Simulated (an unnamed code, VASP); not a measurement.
## Cross-check of Co35Cu between VASP and the unnamed code

One calculation is typed for both programs; each brings its own data sets and cutoff. How far apart do they land? The structure shown is the end of the VASP relaxation below.

Method: plane waves, with VASP 6.6.1 beside it; single point at PBEsol, in the unnamed code.

### Step 1. Set-up

The cell holds 36 atoms: 1 Cu and 35 Co. Its edges and angles: a = 7.359 Å, b = 7.359 Å, c = 7.912 Å, α = 90.0°, β = 90.0°, γ = 120.0°. It derives from Co. Nearest the centre at fractional (0.000, 0.000, 0.000): Cu1 at 0.00 Å, Co36 at 2.45 Å, Co35 at 2.45 Å, Co24 at 2.45 Å, Co23 at 2.45 Å, Co20 at 2.45 Å, Co19 at 2.45 Å, Co13 at 2.47 Å.

### Step 2. VASP: relaxation, PBEsol

This run makes the geometry at which the two programs are then compared.

Lines of VASP's logs that name or quote its potential files are left out.

The input, INCAR:

```
SYSTEM = Co35Cu
PREC = Normal
ENCUT = 300
EDIFF = 1E-05
NELM = 120
ISMEAR = 1
SIGMA = 0.2
LREAL = Auto
ALGO = Fast
GGA = PS
NBANDS = 233
ISPIN = 2
MAGMOM = 0.6 2 2 2 2 2 2 2 2 2 2 2 2 2 2 2 2 2 2 2 2 2 2 2 2 2 2 2 2 2 2 2 2 2 2 2
LASPH = .TRUE.
LMAXMIX = 4
LORBIT = 11
LWAVE = .FALSE.
LCHARG = .TRUE.
KPAR = 4
NCORE = 2
IBRION = 2
NSW = 50
ISIF = 2
EDIFFG = -0.03
POTIM = 0.4
MAXMIX = 40
ISYM = 2
```

The input, POSCAR:

```
Co35Cu
1.0
    7.3594550337      0.0000000000      0.0000000000
   -3.6797275170      6.3734750172      0.0000000000
    0.0000000000      0.0000000000      7.9121717524
Cu Co
1 35
Direct
    0.0000000000      0.0000000000      0.0000000000
    0.0000000000      0.0000000000      0.5000000000
    0.0000000000      0.3333333300      0.0000000000
    0.0000000000      0.3333333300      0.5000000000
    0.0000000000      0.6666666700      0.0000000000
    0.0000000000      0.6666666700      0.5000000000
    0.3333333300      0.0000000000      0.0000000000
    0.3333333300      0.0000000000      0.5000000000
    0.3333333300      0.3333333300      0.0000000000
    0.3333333300      0.3333333300      0.5000000000
    0.3333333300      0.6666666700      0.0000000000
    0.3333333300      0.6666666700      0.5000000000
    0.6666666700      0.0000000000      0.0000000000
    0.6666666700      0.0000000000      0.5000000000
    0.6666666700      0.3333333300      0.0000000000
    0.6666666700      0.3333333300      0.5000000000
    0.6666666700      0.6666666700      0.0000000000
    0.6666666700      0.6666666700      0.5000000000
    0.1111111100      0.2222222200      0.2500000000
    0.1111111100      0.2222222200      0.7500000000
    0.1111111100      0.5555555600      0.2500000000
    0.1111111100      0.5555555600      0.7500000000
    0.1111111100      0.8888888900      0.2500000000
    0.1111111100      0.8888888900      0.7500000000
    0.4444444400      0.2222222200      0.2500000000
    0.4444444400      0.2222222200      0.7500000000
    0.4444444400      0.5555555600      0.2500000000
    0.4444444400      0.5555555600      0.7500000000
    0.4444444400      0.8888888900      0.2500000000
    0.4444444400      0.8888888900      0.7500000000
    0.7777777800      0.2222222200      0.2500000000
    0.7777777800      0.2222222200      0.7500000000
    0.7777777800      0.5555555600      0.2500000000
    0.7777777800      0.5555555600      0.7500000000
    0.7777777800      0.8888888900      0.2500000000
    0.7777777800      0.8888888900      0.7500000000
```

The input, KPOINTS:

```
Automatic mesh
0
Gamma
5 5 4
0 0 0
```

Potentials, in the order of the species: Cu and Co (PBE family, release 64).

Command:

```bash
mpirun -np 8 vasp_std
```

Numbers of over 12 decimals in the logs are rounded to 6 here.

The program printed:

```text
[banner, memory and clock lines left out]
running    8 mpi-ranks, on    1 nodes
[...]
|                                                                             |
|               ----> ADVICE to this user running VASP <----                  |
|                                                                             |
|     You enforced a specific xc type in the INCAR file but a different       |
|     [... a line on the potential file left out ...]
|     I HOPE YOU KNOW WHAT YOU ARE DOING!                                     |
|                                                                             |

 LDA part: xc-table for (Slater+PW92), standard interpolation
 POSCAR, INCAR and KPOINTS ok, starting setup
[...]
entering main loop
       N       E                     dE             d eps       ncg     rms          rms(c)
DAV:   1     0.217257869942E+04    0.21726E+04   -0.89019E+04 13980   0.128E+03
DAV:   2    -0.573516371864E+02   -0.22299E+04   -0.20715E+04 13980   0.320E+02
DAV:   3    -0.308543923330E+03   -0.25119E+03   -0.19969E+03 13996   0.135E+02
DAV:   4    -0.318609478776E+03   -0.10066E+02   -0.99081E+01 15008   0.342E+01
[...]
RMM:  24    -0.275015825779E+03    0.79386E-04   -0.14137E-04 13975   0.382E-02    0.412E-02
RMM:  25    -0.275015843253E+03   -0.17473E-04   -0.85375E-05 13724   0.209E-02    0.561E-02
RMM:  26    -0.275015833546E+03    0.97065E-05   -0.28161E-05  9814   0.166E-02
   1 F= -.27501583E+03 E0= -.27501825E+03  d E =-.275016E+03  mag=    55.4183
[... from here on, the cycles between the ionic steps are left out ...]
   2 F= -.27503503E+03 E0= -.27503749E+03  d E =-.192000E-01  mag=    55.3841
   3 F= -.27503791E+03 E0= -.27504035E+03  d E =-.220725E-01  mag=    55.3687
   4 F= -.27503795E+03 E0= -.27504040E+03  d E =-.221180E-01  mag=    55.3673
   5 F= -.27503866E+03 E0= -.27504113E+03  d E =-.710989E-03  mag=    55.3661
 trial-energy change:   -0.000711  1 .order   -0.000669   -0.000942   -0.000397
 step:   1.5955(harm=  1.9171)  dis= 0.00216  next Energy=  -275.038753 (dE=-0.802E-03)
 reached required accuracy - stopping structural energy minimisation
```

OUTCAR, selected parts (step 2):

```text
  Total        2.0430339      2.0430339      2.1296697     -0.0000000      0.0000000     -0.0000000
  in kB        8.8199983      8.8199983      9.1940143     -0.0000000      0.0000000     -0.0000000
  external PRESSURE =       8.9446703 kB  Pullay stress =       0.0000000 kB

 POSITION                                       TOTAL-FORCE (eV/Angst)
 -----------------------------------------------------------------------------------
      0.00000      0.00000      7.91217         0.000000      0.000000      0.000000
      0.00000      0.00000      3.95609         0.000000      0.000000      0.000000
     -1.22911      2.13839      7.91217         0.008614      0.004141      0.000000
     -1.22277      2.12482      3.95609        -0.011647      0.000674      0.000000
     -2.44239      4.23984      7.91217         0.007893      0.005390      0.000000
     -2.45096      4.25211      3.95609        -0.005240     -0.010424      0.000000
     -1.21328      6.36872      0.00000        -0.000721     -0.009531      0.000000
     -1.22819      6.37002      3.95609         0.006407      0.009750      0.000000
      1.22911      2.13839      7.91217        -0.008614      0.004141      0.000000
      1.22277      2.12482      3.95609         0.011647      0.000674      0.000000
     -0.00000      4.24898      7.91217         0.000000      0.000000      0.000000
     -0.00000      4.24898      3.95609         0.000000      0.000000      0.000000
      1.21328      6.36872      0.00000         0.000721     -0.009531      0.000000
      1.22819      6.37002      3.95609        -0.006407      0.009750      0.000000
[...]
-----------------------------------------------------------------------------------
    total drift:                               -0.000072      0.000042      0.000000

  FREE ENERGIE OF THE ION-ELECTRON SYSTEM (eV)
  ---------------------------------------------------
  free  energy   TOTEN  =      -275.0386625232 eV

  energy  without entropy=     -275.0460551379  energy(sigma->0) =     -275.04112673

 reached required accuracy - stopping structural energy minimisation

 magnetization (x)
# of ion       s       p       d       tot
------------------------------------------
    1       -0.022  -0.058   0.210   0.130
    2       -0.014  -0.050   1.595   1.531
    3       -0.013  -0.047   1.640   1.580
    4       -0.014  -0.050   1.652   1.588
    5       -0.013  -0.047   1.640   1.580
    6       -0.014  -0.050   1.652   1.588
    7       -0.013  -0.047   1.640   1.580
    8       -0.014  -0.050   1.652   1.588
    9       -0.013  -0.047   1.640   1.580
   10       -0.014  -0.050   1.652   1.588
   11       -0.012  -0.049   1.643   1.581
   12       -0.013  -0.050   1.646   1.583
   13       -0.013  -0.047   1.640   1.580
[...]
--------------------------------------------------
tot         -0.509  -1.775  57.873  55.590

[... 1 further part left out ...]
```

The magnetic state follows from one typed start and may not be the lowest. The PAW data sets were made with PBE, which is usual practice but a small mismatch for other functionals. The run keeps the 12 symmetry operations of its start, so it cannot find a distortion of lower symmetry.

[end of part 1 of 2]

[Lines on the potential files, build, host, timing and source positions are cut from VASP's logs without a mark.]

[Logs are printed without paths, hosts, clocks, repeated set-up lines and the standing remarks that a program may print on its own settings, such as how far it seeks lower states.]

[Hosts, paths, dates, database ids (printed as entryN), source tags and the programs' standing remarks are cut or masked in the printed files.]
